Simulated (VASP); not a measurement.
Given:

```yaml
crystal:
  lattice:
    - [0.00000, 3.21334, 3.15034]
    - [3.21334, 0.00000, 3.15034]
    - [3.21334, 3.21334, 0.00000]
  atoms:
    - { symbol: Sr, position: [0.00000, 0.00000, 0.00000] }
    - { symbol: Se, position: [0.50000, 0.50000, 0.50000] }
```

Calculation: PBE GGA, VASP's PBE PAW potentials (set 64) (plane waves; VASP). Numerical set-up: 480 eV cut-off, 8×8×8 Γ-centred mesh, Gaussian smearing of 0.050 eV, potentials Sr_sv Se.

Task: Give the stress tensor in GPa (positive for a compressed cell).

Result: 
```
-1.88   0.00   0.00
 0.00  -1.88   0.00
 0.00   0.00  -0.57
```
The pressure is its mean diagonal, -1.44 GPa.

The compound is SrSe in the rock salt structure. This cell was strained or had an atom moved on purpose.
